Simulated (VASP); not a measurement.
Calculation: PBE GGA + U (Dudarev), VASP's PBE PAW potentials (set 64) (plane waves; VASP).

VASP ran on this input.

### KPOINTS
```
kpoints
0
Gamma
  11 11 11
0 0 0
```

**INCAR**
```
LDAU  =  .True.
NELM  =  100   # most electronic steps
LCHARG  =  .False.
LDAUL  =  -1 2
GGA  =  PE   # PBE
LDAUU  =  0 1.0
LREAL  =  .False.   # projection in real space or not
LWAVE  =  .False.
LMAXMIX  =  4
ISIF  =  2
SIGMA  =  0.1   # width (eV)
LDAUPRINT  =  1
ENCUT  =  400
LASPH  =  .True.   # aspherical one-centre terms
LDAUTYPE  =  2
LDAUJ  =  0 0
ISMEAR  =  1   # Methfessel-Paxton
EDIFF  =  1E-6   # SCF stop (eV)
ALGO  =  Normal
PREC  =  Accurate
LORBIT  =  10
SYSTEM  =  NiAl
```

File POSCAR:
```
NiAl
1
    2.8630900000     0.0000000000     0.0000000000
    0.0000000000     2.9671610000     0.0000000000
    0.0000000000     0.0000000000     2.9642270000
Al Ni
1 1
Direct
  0.5000000000   0.5000000000   0.5000000000
  0.0091040000   0.0000000000   0.0000000000
```

POTCAR, in this order: Al Ni (PBE.64 set). Program: vasp_std.

The run wrote:

File OSZICAR:
```
       N       E                     dE             d eps       ncg     rms          rms(c)
DAV:   1     0.346594244165E+02    0.34659E+02   -0.48382E+03  4368   0.110E+03
DAV:   2    -0.997118495191E+01   -0.44631E+02   -0.42320E+02  4332   0.188E+02
DAV:   3    -0.110000236300E+02   -0.10288E+01   -0.10211E+01  5124   0.368E+01
DAV:   4    -0.110161017118E+02   -0.16078E-01   -0.16073E-01  5048   0.422E+00
DAV:   5    -0.110165621028E+02   -0.46039E-03   -0.46038E-03  4976   0.715E-01    0.106E+01
DAV:   6    -0.126021534408E+02   -0.15856E+01   -0.47111E+01  4778   0.117E+02    0.140E+01
DAV:   7    -0.989741976099E+01    0.27047E+01   -0.14080E+01  4768   0.709E+01    0.104E+00
DAV:   8    -0.989013824763E+01    0.72815E-02   -0.35059E-01  5058   0.720E+00    0.947E-01
DAV:   9    -0.987821578089E+01    0.11922E-01   -0.49702E-02  5036   0.361E+00    0.134E-01
DAV:  10    -0.987798556903E+01    0.23021E-03   -0.10798E-03  4882   0.496E-01    0.571E-02
DAV:  11    -0.987798036264E+01    0.52064E-05   -0.36416E-05  4910   0.632E-02    0.161E-02
DAV:  12    -0.987797906376E+01    0.12989E-05   -0.20333E-06  3866   0.151E-02    0.474E-03
DAV:  13    -0.987797838500E+01    0.67876E-06   -0.55978E-07  2248   0.975E-03
   1 F= -.98779784E+01 E0= -.98778401E+01  d E =-.414731E-03
```

### OUTCAR
```
------------------------ aborting loop because EDIFF is reached ----------------------------------------
  FORCE on cell =-STRESS in cart. coord.  units (eV):
  Direction    XX          YY          ZZ          XY          YZ          ZX
  --------------------------------------------------------------------------------------
  Total       -0.8706757     -1.1612193     -1.1526954      0.0000000      0.0000000      0.0000000
  in kB      -55.3961310    -73.8817634    -73.3394346      0.0000000      0.0000000      0.0000000
  external PRESSURE =     -67.5391097 kB  Pullay stress =       0.0000000 kB
  volume of cell :       25.18
      direct lattice vectors                 reciprocal lattice vectors
     2.863090000  0.000000000  0.000000000     0.349272988  0.000000000  0.000000000
     0.000000000  2.967161000  0.000000000     0.000000000  0.337022494  0.000000000
     0.000000000  0.000000000  2.964227000     0.000000000  0.000000000  0.337356080
 POSITION                                       TOTAL-FORCE (eV/Angst)
 -----------------------------------------------------------------------------------
      1.43155      1.48358      1.48211         0.120720      0.000000      0.000000
      0.02607      0.00000      0.00000        -0.120720      0.000000      0.000000
 -----------------------------------------------------------------------------------
    total drift:                                0.000491      0.000000      0.000012
  FREE ENERGIE OF THE ION-ELECTRON SYSTEM (eV)
  ---------------------------------------------------
  free  energy   TOTEN  =        -9.8779783850 eV

  energy  without entropy=       -9.8775636542  energy(sigma->0) =       -9.87784014

 total charge

# of ion       s       p       d       tot
------------------------------------------
    1        0.381   0.391   0.000   0.771
    2        0.451   0.463   8.500   9.414
--------------------------------------------------
tot          0.832   0.853   8.500  10.185
```
(Selected blocks of OUTCAR.)

The compound is NiAl in the CsCl type structure. The cell was not relaxed at this level, atoms are displaced from their ideal sites. The run is one of a series of settings (LDAU = .TRUE., LDAUJ = 0 0, LDAUL = -1 2, LDAUTYPE = 2, LDAUU = 0 1.0 against the base run), some of them coarse on purpose. The run is not spin-polarised, so no magnetic state was tried. The electron count is odd and the run is not spin-polarised, which forces a metal.
